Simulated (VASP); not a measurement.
Method: PBE GGA, VASP's PBE PAW potentials (set 64) (plane waves; VASP).

A VASP calculation is set up with these files.

KPOINTS:
```
Automatic mesh
0
Gamma
9 9 9
0 0 0
```

### INCAR
```
ALGO = Normal
AMIX = 0.6
BMIX = 1.0
EDIFF = 1E-6
ENCUT = 400
GGA = PE
IMIX = 1
ISIF = 2
ISMEAR = 1
ISPIN = 2
LASPH = .TRUE.
LCHARG = .FALSE.
LMAXMIX = 4
LORBIT = 10
LREAL = .FALSE.
LWAVE = .FALSE.
MAGMOM = 0.0 4.0
NELM = 100
PREC = Accurate
SIGMA = 0.1
SYSTEM = MnSb
```

### POSCAR
```
MnSb
1
    0.0000000000     3.1003300000     3.1003300000
    3.1003300000     0.0000000000     3.1003300000
    3.1003300000     3.1003300000     0.0000000000
Sb Mn
1 1
Direct
  0.2500000000   0.2500000000   0.2500000000
  0.0000000000   0.0000000000   0.0000000000
```

POTCAR, in this order: Sb Mn_pv (PBE.64 set). Program: vasp_std.

Output

File OSZICAR:
```
       N       E                     dE             d eps       ncg     rms          rms(c)
DAV:   1     0.763359040233E+02    0.76336E+02   -0.89922E+03  2588   0.902E+02
DAV:   2    -0.107420697908E+02   -0.87078E+02   -0.82887E+02  2212   0.233E+02
DAV:   3    -0.134997075504E+02   -0.27576E+01   -0.27444E+01  2639   0.491E+01
DAV:   4    -0.135369105491E+02   -0.37203E-01   -0.37201E-01  2311   0.571E+00
DAV:   5    -0.135381368460E+02   -0.12263E-02   -0.12263E-02  2851   0.105E+00    0.101E+01
DAV:   6    -0.220281573110E+02   -0.84900E+01   -0.40701E+01  2100   0.761E+01    0.431E+01
DAV:   7    -0.111863523178E+03   -0.89835E+02   -0.11109E+03  3039   0.289E+02    0.589E+01
DAV:   8    -0.130225947275E+03   -0.18362E+02   -0.21160E+03  3114   0.349E+02    0.214E+02
DAV:   9    -0.174647836778E+03   -0.44422E+02   -0.33922E+03  2815   0.354E+02    0.144E+02
DAV:  10    -0.665346254045E+02    0.10811E+03   -0.24134E+03  3681   0.575E+02    0.185E+02
DAV:  11    -0.132526225105E+03   -0.65992E+02   -0.35224E+03  3010   0.317E+02    0.192E+02
DAV:  12    -0.810606723435E+02    0.51466E+02   -0.27653E+03  4007   0.713E+02    0.251E+02
DAV:  13    -0.304248556198E+02    0.50636E+02   -0.39154E+03  3128   0.272E+02    0.273E+02
DAV:  14     0.401514464810E+03    0.43194E+03   -0.10681E+03  4067   0.515E+02    0.302E+02
DAV:  15     0.297964054337E+03   -0.10355E+03   -0.13590E+03  2587   0.305E+02    0.456E+02
DAV:  16     0.595639255946E+03    0.29768E+03   -0.91625E+02  3028   0.334E+02    0.570E+02
DAV:  17     0.641731497915E+03    0.46092E+02   -0.48459E+03  2961   0.504E+02    0.678E+02
DAV:  18     0.116687392303E+04    0.52514E+03   -0.38082E+03  3938   0.668E+02    0.137E+03
DAV:  19     0.166681656852E+04    0.49994E+03   -0.79382E+03  2862   0.499E+02    0.163E+03
DAV:  20     0.275040425039E+04    0.10836E+04   -0.49238E+03  3736   0.929E+02    0.229E+03
```

### stdout
```
...
 POSCAR, INCAR and KPOINTS ok, starting setup
 WAVECAR not read
 entering main loop
       N       E                     dE             d eps       ncg     rms          rms(c)
DAV:   1     0.763359040233E+02    0.76336E+02   -0.89922E+03  2588   0.902E+02
DAV:   2    -0.107420697908E+02   -0.87078E+02   -0.82887E+02  2212   0.233E+02
DAV:   3    -0.134997075504E+02   -0.27576E+01   -0.27444E+01  2639   0.491E+01
DAV:   4    -0.135369105491E+02   -0.37203E-01   -0.37201E-01  2311   0.571E+00
DAV:   5    -0.135381368460E+02   -0.12263E-02   -0.12263E-02  2851   0.105E+00    0.101E+01
DAV:   6    -0.220281573110E+02   -0.84900E+01   -0.40701E+01  2100   0.761E+01    0.431E+01
DAV:   7    -0.111863523178E+03   -0.89835E+02   -0.11109E+03  3039   0.289E+02    0.589E+01
DAV:   8    -0.130225947275E+03   -0.18362E+02   -0.21160E+03  3114   0.349E+02    0.214E+02
DAV:   9    -0.174647836778E+03   -0.44422E+02   -0.33922E+03  2815   0.354E+02    0.144E+02
DAV:  10    -0.665346254045E+02    0.10811E+03   -0.24134E+03  3681   0.575E+02    0.185E+02
DAV:  11    -0.132526225105E+03   -0.65992E+02   -0.35224E+03  3010   0.317E+02    0.192E+02
DAV:  12    -0.810606723435E+02    0.51466E+02   -0.27653E+03  4007   0.713E+02    0.251E+02
DAV:  13    -0.304248556198E+02    0.50636E+02   -0.39154E+03  3128   0.272E+02    0.273E+02
DAV:  14     0.401514464810E+03    0.43194E+03   -0.10681E+03  4067   0.515E+02    0.302E+02
DAV:  15     0.297964054337E+03   -0.10355E+03   -0.13590E+03  2587   0.305E+02    0.456E+02
DAV:  16     0.595639255946E+03    0.29768E+03   -0.91625E+02  3028   0.334E+02    0.570E+02
DAV:  17     0.641731497915E+03    0.46092E+02   -0.48459E+03  2961   0.504E+02    0.678E+02
DAV:  18     0.116687392303E+04    0.52514E+03   -0.38082E+03  3938   0.668E+02    0.137E+03
DAV:  19     0.166681656852E+04    0.49994E+03   -0.79382E+03  2862   0.499E+02    0.163E+03
DAV:  20     0.275040425039E+04    0.10836E+04   -0.49238E+03  3736   0.929E+02    0.229E+03

 -----------------------------------------------------------------------------
|                     _     ____    _    _    _____     _                     |
|                    | |   |  _ \  | |  | |  / ____|   | |                    |
|                    | |   | |_) | | |  | | | |  __    | |                    |
|                    |_|   |  _ <  | |  | | | | |_ |   |_|                    |
|                     _    | |_) | | |__| | | |__| |    _                     |
|                    (_)   |____/   \____/   \_____|   (_)                    |
|                                                                             |
|                                                                             |
|      internal error in RAD_INT: RHOPS /= RHOAE                              |
|                                                                             |
|     If you are not a developer, you should not encounter this problem.      |
|     Please submit a bug report.                                             |
|                                                                             |
 -----------------------------------------------------------------------------
```

VASP stops with an error: internal error in RAD_INT: RHOPS /= RHOAE If you are not a developer, you should not encounter this problem. Please submit a bug report.

The moments were started parallel, and other spin orders were not tried in this run.

The structure was generated: MnSb was put into the zincblende type (F-43m), which need not be its known phase. The cell was not relaxed at this level. The run is one of a series of settings (AMIX = 0.6, BMIX = 1.0, IMIX = 1 against the base run), some of them coarse on purpose.
